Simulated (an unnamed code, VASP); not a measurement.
## Ag3SnSe: VASP beside the unnamed code

Contents of INCAR:

```
PREC = Accurate
ENCUT = 600
EDIFF = 1E-6
ISMEAR = 0
SIGMA = 0.1
LREAL = F
LASPH = T
NELM = 100
ALGO = Normal
ISIF = 3
LWAVE = F
LCHARG = F
GGA = PE
IBRION = 2
NSW = 90
EDIFFG = -0.04
```

File KPOINTS:

```
regular mesh
0
Gamma
  4 4 4
```

The input POSCAR:

```
Ag3SnSe
1.0
    4.8727384900      0.0000000000      0.0000000000
    0.0000000000      4.8727384900      0.0000000000
    0.0000000000      0.0000000000      4.8727384900
Ag Sn Se
3 1 1
Direct
    0.5000000000      0.0000000000      0.0000000000
    0.0000000000      0.5000000000      0.0000000000
    0.0000000000      0.0000000000      0.5000000000
    0.0000000000      0.0000000000      0.0000000000
    0.5000000000      0.5000000000      0.5000000000
```

Input for the unnamed code:

```yaml
crystal:
  lattice:
    - [4.87273849, 0.0, 0.0]
    - [0.0, 4.87273849, 0.0]
    - [0.0, 0.0, 4.87273849]
  atoms:
    - { symbol: Ag, position: [0.5, 0.0, 0.0] }
    - { symbol: Ag, position: [0.0, 0.5, 0.0] }
    - { symbol: Ag, position: [0.0, 0.0, 0.5] }
    - { symbol: Sn, position: [0.0, 0.0, 0.0] }
    - { symbol: Se, position: [0.5, 0.5, 0.5] }
basis:
  ecutwfc: 420
kpoints:
  mp_grid: { grid: [4, 4, 4] }
hamiltonian:
  xc: pbe
scf:
  occupations: { method: gaussian, width: 0.1 }
  lower_state_search: "off"
output:
  forces: true
  stress: true
  eigenvalues: true
relax:
  adjacent_minimum: "off"
  f_tol: 0.04
  max_steps: 70
  cell: { stress_tol: 0.4 }
```

Alike in both runs: task relaxation of cell and atoms; functional PBE; k mesh 4 × 4 × 4; occupations gaussian, width 0.1 eV; no spin polarisation.

|  | VASP | unnamed code |
| --- | --- | --- |
| version | VASP 6.6.1 | unnamed code |
| potentials or method | VASP PAW PBE potentials, release 64 (Ag, Sn_d, Se) | scalar-relativistic, plane waves, PAW |
| plane-wave cutoff (eV) | 600 | 420 |
| valence electrons in the cell | 53 | 87 |

VASP gave:

* gap on the k mesh at the Fermi level, each at its own relaxed structure (eV): none
* relaxed volume (Å³/atom): 28.39
* relaxed cell length with the largest relative difference (Å): 5.217
* energy change over the relaxation (meV/atom): -185

**Question.** What did the unnamed code give for the same quantities?

**Answer.** gap on the k mesh at the Fermi level, each at its own relaxed structure (eV): none; relaxed volume (Å³/atom): 28.57; relaxed cell length with the largest relative difference (Å): 5.228; energy change over the relaxation (meV/atom): -184.

A gap of «none» marks a metal or a gap that the smearing closes. The two sets of potentials don't hold the same shells in valence.

Caveats: the volume moved by over 15 % (VASP).

Run times:

- unnamed code: 12 s of wall time on 1 thread of an Intel Xeon 6975P-C (Granite Rapids), started by `dft run input.yaml --threads 1 --pin off --max-ram 2560MiB --backend cpu --events-out ev --progress --plain --runs-dir out`.

Each run was timed once on a host shared with other jobs, which can slow it. The unnamed code's time covers its whole relaxation, of 5 steps. The unnamed code was a development build. These times show the scale of the cost.
